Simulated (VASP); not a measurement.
```
CELL_PARAMETERS angstrom
      0.00000     2.23500     2.23500
      2.23500     0.00000     2.23500
      2.23500     2.23500     0.00000
ATOMIC_POSITIONS crystal
  Nb 0.00000 0.00000 0.00000
  C  0.50000 0.50000 0.50000
```

Method: PBE GGA, VASP's PBE PAW potentials (set 64) (plane waves; VASP). Numerical set-up: 400 eV cut-off, 17×17×17 Γ-centred mesh, Fermi-Dirac smearing of 0.050 eV, potentials Nb_sv C.

At this cut-off the stress carries a Pulay error, which pulls relaxed volumes low.

Task: Give the stress tensor in GPa (positive for a compressed cell).

Result: 
```
1.33  0.00  0.00
0.00  1.33  0.00
0.00  0.00  1.33
```
The pressure is its mean diagonal, 1.33 GPa.

The structure is a typed NbC crystal (Fm-3m). The cell was not relaxed at this level. The electron count is odd and the run is not spin-polarised, which forces a metal.
